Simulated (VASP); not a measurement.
## MnB (relaxed from the rock salt structure, space group Fm-3m): computed properties

All values below come from r2SCAN meta-GGA, VASP's PBE PAW potentials (set 64) (plane waves; VASP 6.6.1).

```
Item                                                                                                       Value
----------------------------------  ----------------------------------------------------------------------------
space group                                                                                          Fm-3m (225)
cell                                a = 4.1798 Å, b = 4.1798 Å, c = 4.1798 Å, α = 90.00°, β = 90.00°, γ = 90.00°
volume per atom                                                                                     9.13 Å³/atom
band gap (over mesh and band path)                                      none (metal, semimetal or under 0.01 eV)
cell moment                                                                                             -2.02 μB
density                                                                                               5.98 g/cm³
```

```
CELL_PARAMETERS angstrom
      0.00000     2.08990     2.08990
      2.08990     0.00000     2.08990
      2.08990     2.08990     0.00000
ATOMIC_POSITIONS crystal
  Mn 0.00000 0.00000 0.00000
  B  0.50000 0.50000 0.50000
```
Starting moments (μB, in the order of the record's atoms Mn B): -2.4 0.3.

The structure was generated: MnB was put into the rock salt type (Fm-3m), which need not be its known phase. It was relaxed first, which changed the volume by -35 %. Symmetry was kept, so distortions that lower it aren't found.
